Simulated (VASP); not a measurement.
All values below come from PBE GGA, VASP's PBE PAW potentials (set 64) (plane waves; VASP 6.6.1).

Input for VASP

KPOINTS:
```
Automatic mesh
0
Gamma
6 6 6
0 0 0
```

INCAR:
```
SYSTEM  =  K2S
PREC  =  Accurate; ENCUT  =  300; LREAL  =  .False.
LASPH  =  .True.
EDIFF  =  1E-6; NELM  =  100; ALGO  =  Normal
ISMEAR  =  -1; SIGMA  =  0.05
GGA  =  PE
IBRION  =  2; NSW  =  50; ISIF  =  3
EDIFFG  =  -0.01
LWAVE  =  .False.; LCHARG  =  .False.
```

POSCAR:
```
K2S
1
    0.0000000000     3.7364920000     3.7364920000
    3.7364920000     0.0000000000     3.7364920000
    3.7364920000     3.7364920000     0.0000000000
K S
2 1
Direct
  0.2500000000   0.2500000000   0.2500000000
  0.7500000000   0.7500000000   0.7500000000
  0.0000000000   0.0000000000   0.0000000000
```

POTCAR, in this order: K_sv S (PBE.64 set). Program: vasp_std.

Problem. What will the output report for the number of irreducible k-points (NKPTS), largest plane-wave count, number of space-group operations, FFT grid (NGX, NGY, NGZ)?

Solution. 
```yaml
number of irreducible k-points (NKPTS): 16
largest_plane_wave_count: 1247
number_of_space_group_operations: 48
FFT grid (NGX, NGY, NGZ): 30 × 30 × 30
```

The structure is a typed K2S crystal (Fm-3m). This run relaxes it. Symmetry was kept, so distortions that lower it aren't found. The run is one of a series of settings (EDIFFG = -0.01, IBRION = 2, ISIF = 3, NSW = 50 against the base run), some of them coarse on purpose.
